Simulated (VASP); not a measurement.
# LaSb (F-43m) in VASP: single point with RPBE

Aim: the single point of LaSb with RPBE.

All numbers are computed with VASP 6.6.1; they aren't measurements. Logs are shortened: lines on timing, memory, paths and dates and some standing lists are left out, and cuts for length are marked.

## (1) The structure

The structure is cubic, space group F-43m (No. 216). Conventional cell: a = 7.282 Å, b = 7.282 Å, c = 7.282 Å, α = 90.00°, β = 90.00°, γ = 90.00°. La (site symmetry -43m) is surrounded by 4 Sb at 3.15 Å. Around Sb (site symmetry -43m) lie 4 La at 3.15 Å.

The cell was built by a generator and needn't be a form met in nature.

## (2) Single point, RPBE

INCAR

```
SYSTEM = LaSb
PREC = Accurate ; ENCUT = 520
EDIFF = 1E-6 ; ISMEAR = 0
SIGMA = 0.01 ; LREAL = .False.
LASPH = .True. ; NELM = 100
ALGO = Normal ; ISIF = 2
LWAVE = .False. ; LCHARG = .False.
GGA = RP ; NBANDS = 15
```

KPOINTS

```
Automatic mesh
0
Gamma
  6 6 6
  0 0 0
```

POSCAR

```
LaSb
1.0
    0.0000000000      3.6411331517      3.6411331517
    3.6411331517      0.0000000000      3.6411331517
    3.6411331517      3.6411331517      0.0000000000
La Sb
1 1
Direct
    0.0000000000      0.0000000000      0.0000000000
    0.7500000000      0.7500000000      0.7500000000
```

Potentials or basis: VASP PAW PBE potentials, release 64 (La, Sb).

Run with:

```bash
> cat potpaw_PBE.64/La/POTCAR potpaw_PBE.64/Sb/POTCAR > POTCAR
> mpirun -np 1 vasp_std > vasp.out
```

OUTCAR:

```text
SYSTEM = LaSb
   PREC = Accurate
   ENCUT = 520
   EDIFF = 1E-6
   ISMEAR = 0
   LREAL = .False.
   LASPH = .True.
   NELM = 100
   ISIF = 2
   GGA = RP

 ion  position               nearest neighbor table
   1  0.000  0.000  0.000-   2 3.15   2 3.15   2 3.15   2 3.15
   2  0.750  0.750  0.750-   1 3.15   1 3.15   1 3.15   1 3.15

  LATTYP: Found a face centered cubic cell.
 ALAT       =     7.2822663034

  Lattice vectors:

 A1 = (   0.0000000000,   3.6411331517,   3.6411331517)
 A2 = (   3.6411331517,   0.0000000000,   3.6411331517)
 A3 = (   3.6411331517,   3.6411331517,   0.0000000000)

Analysis of symmetry for initial positions (statically):
=====================================================================
 Subroutine PRICEL returns:
 Original cell was already a primitive cell.

 Routine SETGRP: Setting up the symmetry group for a
 face centered cubic supercell.

 Subroutine GETGRP returns: Found 24 space group operations
 (whereof 24 operations were pure point group operations)
 out of a pool of 48 trial point group operations.

The static configuration has the point symmetry T_d .

Analysis of symmetry for dynamics (positions and initial velocities):
=====================================================================
 Subroutine PRICEL returns:
 Original cell was already a primitive cell.

 Routine SETGRP: Setting up the symmetry group for a
 face centered cubic supercell.

 Subroutine GETGRP returns: Found 24 space group operations
 (whereof 24 operations were pure point group operations)
 out of a pool of 48 trial point group operations.

The dynamic configuration has the point symmetry T_d .

 Subroutine INISYM returns: Found 24 space group operations
 (whereof 24 operations are pure point group operations),
 and found     1 'primitive' translations

----------------------------------------------------------------------------------------

                                     Primitive cell

  volume of cell :      96.5472

  direct lattice vectors                    reciprocal lattice vectors
     0.000000000  3.641133152  3.641133152    -0.137319889  0.137319889  0.137319889
     3.641133152  0.000000000  3.641133152     0.137319889 -0.137319889  0.137319889
     3.641133152  3.641133152  0.000000000     0.137319889  0.137319889 -0.137319889

  length of vectors
     5.149339886  5.149339886  5.149339886     0.237845025  0.237845025  0.237845025

  position of ions in fractional coordinates (direct lattice)
     0.000000000  0.000000000  0.000000000
     0.750000000  0.750000000  0.750000000

  ion indices of the primitive-cell ions
   primitive index   ion index
                 1           1
                 2           2

----------------------------------------------------------------------------------------

 KPOINTS: Automatic mesh

Automatic generation of k-mesh.
 Grid dimensions read from file:
 generate k-points for:    6    6    6

 Generating k-lattice:

  Cartesian coordinates                     Fractional coordinates (reciprocal lattice)
    -0.022886648  0.022886648  0.022886648     0.166666667  0.000000000  0.000000000
     0.022886648 -0.022886648  0.022886648     0.000000000  0.166666667  0.000000000
     0.022886648  0.022886648 -0.022886648     0.000000000  0.000000000  0.166666667

  Length of vectors
     0.039640837  0.039640837  0.039640837

  Shift w.r.t. Gamma in fractional coordinates (k-lattice)
     0.000000000  0.000000000  0.000000000

 Subroutine IBZKPT returns following result:
 ===========================================

 Found     16 irreducible k-points:

 Following reciprocal coordinates:
            Coordinates               Weight
  0.000000  0.000000  0.000000      1.000000
  0.166667  0.000000  0.000000      8.000000
  0.333333  0.000000  0.000000      8.000000
  0.500000  0.000000  0.000000      4.000000
  0.166667  0.166667  0.000000      6.000000
  0.333333  0.166667  0.000000     24.000000
[... 8 lines left out ...]
 -0.333333  0.333333  0.166667     24.000000
 -0.333333  0.500000  0.166667     12.000000
   k-points           NKPTS =     16   k-points in BZ     NKDIM =     16   number of bands    NBANDS=     15
   number of dos      NEDOS =    301   number of ions     NIONS =      2
   total plane-waves  NPLWV =  64000
   dimension x,y,z NGX =    40 NGY =   40 NGZ =   40
   dimension x,y,z NGXF=    80 NGYF=   80 NGZF=   80
   ions per type =               1   1
   NGX,Y,Z   is equivalent  to a cutoff of  12.91, 12.91, 12.91 a.u.
   NGXF,Y,Z  is equivalent  to a cutoff of  25.83, 25.83, 25.83 a.u.
 SYSTEM =  LaSb
   PREC   = accura    normal or accurate (medium, high low for compatibility)
   ISTART =      0    job   : 0-new  1-cont  2-samecut
   ICHARG =      2    charge: 1-file 2-atom 10-const
   ISPIN  =      1    spin polarized calculation?
   LNONCOLLINEAR =      F non collinear calculations
   LSORBIT =      F    spin-orbit coupling
   LASPH  =      T    aspherical Exc in radial PAW
   ENCUT  =  520.0 eV  38.22 Ry    6.18 a.u.   9.57  9.57  9.57*2*pi/ulx,y,z
   NELM   =    100;   NELMIN=  2; NELMDL= -5     # of ELM steps
   EDIFF  = 0.1E-05   stopping-criterion for ELM
   LREAL  =      F    real-space projection
   EDIFFG = 0.1E-04   stopping-criterion for IOM
   NSW    =      0    number of steps for IOM
   IBRION =     -1    ionic relax: 0-MD 1-quasi-New 2-CG
   NFREE  =      0    steps in history (QN), initial steepest desc. (CG)
   ISIF   =      2    stress and relaxation
   ISYM   =      2    0-nonsym 1-usesym 2-fastsym
   POTIM  = 0.5000    time-step for ionic-motion
   TEBEG  =    0.0;   TEEND  =   0.0 temperature during run
   PSTRESS=    0.0 pullay stress
   NELECT =      16.0000    total number of electrons
   NUPDOWN=      -1.0000    fix difference up-down
   EMIN   =  10.00;   EMAX   =-10.00  energy-range for DOS
   EFERMI =   0.00;   METHOD = LEGACY
   ISMEAR =     0;   SIGMA  =   0.01  broadening in eV -4-tet -1-fermi 0-gaus
   EFERMI_NEDOS =   21; number of points for ismear=-14 and -15
   IALGO  =     38    algorithm
   IMIX   =      4    mixing-type and parameters
     AMIX     =   0.40;   BMIX     =  1.00
     AMIX_MAG =   1.60;   BMIX_MAG =  1.00
  volume/ion in A,a.u.               =      48.27       325.77
  Fermi-wavevector in a.u.,A,eV,Ry     =   0.899225  1.699288 11.001742  0.808605
  Thomas-Fermi vector in A             =   2.022032
   LORBIT       =      0    0 simple, 1 ext, 2 COOP (PROOUT), +10 PAW based schemes
   GGA     = RP    functional components
   LHFCALC =     F    Hartree Fock is set to
   AEXX    =    0.0000 exact exchange contribution
   IVDW    =     0    specifies the selected vdW correction
   LEPSILON=     F    determine dielectric tensor
   LRPA    =     F    only Hartree local field effects (RPA)
 non-spin polarized calculation
 Gauss-broadening in eV      SIGMA  =   0.01
  energy-cutoff  :      520.00
  volume of cell :       96.55
 maximum number of plane-waves:      2637
 NGX is ok and might be reduce to    40
   NGX = 19   NGY = 19   NGZ = 19

 number of electron      16.0000001 magnetization

 Free energy of the ion-electron system (eV)
  ---------------------------------------------------
  ext. energy  EPLUGINS =         0.00000000
  ---------------------------------------------------
  free energy    TOTEN  =        -9.94515524 eV

  energy without entropy =       -9.94515524  energy(sigma->0) =       -9.94515524

 E-fermi :   3.5447     XC(G=0):  -7.5357

 val. band max:        3.4108223426   @ k =  -0.3333   0.5000   0.1667
 cond. band min:       4.8439157321   @ k =  -0.3333   0.5000   0.1667
 fundamental gap:      1.4330933896
 Fermi energy:         3.5446935101

 k-point     1 :       0.0000    0.0000    0.0000
  band No.  band energies     occupation
      1     -29.1604      2.00000
      2     -12.8232      2.00000
      3     -12.8232      2.00000
      4     -12.8232      2.00000
      5      -4.3187      2.00000
      6       2.5113      2.00000
      7       2.5113      2.00000
      8       2.5113      2.00000
      9       5.1227      0.00000
     10       5.5931      0.00000
     11       5.5931      0.00000
     12       5.5931      0.00000
     13       5.6604      0.00000
     14       5.6604      0.00000
     15       5.6604      0.00000

 k-point     2 :       0.1667    0.0000    0.0000
  band No.  band energies     occupation
      1     -29.1593      2.00000
      2     -12.8529      2.00000
      3     -12.8270      2.00000
      4     -12.8270      2.00000
      5      -4.2104      2.00000
      6       2.3266      2.00000
      7       2.5971      2.00000
      8       2.5971      2.00000
      9       5.3216      0.00000
     10       5.5601      0.00000
     11       5.5601      0.00000
     12       5.5826      0.00000
     13       5.6447      0.00000
     14       5.6447      0.00000
     15       5.6615      0.00000

 k-point     3 :       0.3333    0.0000    0.0000
  band No.  band energies     occupation
      1     -29.1571      2.00000
      2     -12.9111      2.00000
      3     -12.8345      2.00000
      4     -12.8345      2.00000
      5      -3.9969      2.00000
      6       2.2035      2.00000
      7       2.7522      2.00000
      8       2.7522      2.00000
      9       5.4428      0.00000
     10       5.5098      0.00000
     11       5.5098      0.00000
     12       5.5574      0.00000
     13       5.6445      0.00000
     14       5.6445      0.00000
     15       5.6637      0.00000
[... 199 lines left out ...]
 k-point    15 :      -0.3333    0.3333    0.1667
  band No.  band energies     occupation
      1     -29.1549      2.00000
      2     -12.9302      2.00000
      3     -12.8710      2.00000
      4     -12.8514      2.00000
      5      -3.7814      2.00000
      6       2.4297      2.00000
      7       2.5345      2.00000
      8       3.2184      2.00000
      9       5.0018      0.00000
     10       5.4858      0.00000
     11       5.5384      0.00000
     12       5.5736      0.00000
     13       5.6186      0.00000
     14       5.6561      0.00000
     15       5.7179      0.00000

 k-point    16 :      -0.3333    0.5000    0.1667
  band No.  band energies     occupation
      1     -29.1545      2.00000
      2     -12.9352      2.00000
      3     -12.8696      2.00000
      4     -12.8595      2.00000
      5      -3.7451      2.00000
      6       2.1049      2.00000
      7       2.8918      2.00000
      8       3.4108      2.00000
      9       4.8439      0.00000
     10       5.4888      0.00000
     11       5.5275      0.00000
     12       5.5805      0.00000
     13       5.6072      0.00000
     14       5.6651      0.00000
     15       5.7343      0.00000

------------------------ aborting loop because EDIFF is reached ----------------------------------------

  FORCE on cell =-STRESS in cart. coord.  units (eV):
  Direction    XX          YY          ZZ          XY          YZ          ZX
  --------------------------------------------------------------------------------------
  -------------------------------------------------------------------------------------
  Total        0.5729400      0.5729400      0.5729400      0.0000000      0.0000000      0.0000000
  in kB        9.5077995      9.5077995      9.5077995      0.0000000      0.0000000      0.0000000
  external PRESSURE =       9.5077995 kB  Pullay stress =       0.0000000 kB

 VOLUME and BASIS-vectors are now :
 -----------------------------------------------------------------------------
  energy-cutoff  :      520.00
  volume of cell :       96.55
      direct lattice vectors                 reciprocal lattice vectors
     0.000000000  3.641133152  3.641133152    -0.137319889  0.137319889  0.137319889
     3.641133152  0.000000000  3.641133152     0.137319889 -0.137319889  0.137319889
     3.641133152  3.641133152  0.000000000     0.137319889  0.137319889 -0.137319889

 POSITION                                       TOTAL-FORCE (eV/Angst)
 -----------------------------------------------------------------------------------
      0.00000      0.00000      0.00000         0.000000     -0.000000      0.000000
      5.46170      5.46170      5.46170        -0.000000      0.000000     -0.000000
 -----------------------------------------------------------------------------------
    total drift:                               -0.000000     -0.000000     -0.000000

  FREE ENERGIE OF THE ION-ELECTRON SYSTEM (eV)
  ---------------------------------------------------
  free  energy   TOTEN  =        -9.9451552373 eV

  energy  without entropy=       -9.9451552373  energy(sigma->0) =       -9.94515524
```

Wall time 38 s (1 thread of Intel Xeon Platinum 8259CL at 2.50GHz (Skylake/Cascade Lake), shared host); peak memory 0.25 GiB.

Results:

| Quantity | Value |
| --- | --- |
| Free energy | -9.9452 eV |
| Pressure | 1.0 GPa |
| Band gap on the k mesh | 1.43 eV, direct |

Levels at points of the mesh, in eV from the valence-band top:
| k point | band 5 | band 6 | band 7 | band 8 | band 9 | band 10 | band 11 | band 12 |
| --- | --- | --- | --- | --- | --- | --- | --- | --- |
| (0.00, 0.00, 0.00) | -7.73 | -0.90 | -0.90 | -0.90 | 1.71 | 2.18 | 2.18 | 2.18 |
| (0.50, 0.00, 0.00) | -7.30 | -1.15 | -0.59 | -0.59 | 2.04 | 2.09 | 2.10 | 2.10 |
| (0.50, 0.50, 0.00) | -7.16 | -1.63 | -0.01 | -0.01 | 1.49 | 2.07 | 2.13 | 2.18 |

Caveat: the PAW data sets were made with another functional, which shifts forces and pressure a little; spin-orbit coupling is left out, which moves the levels of the heavy elements. A hybrid or GW would open this gap; RPBE tends to underestimate it.
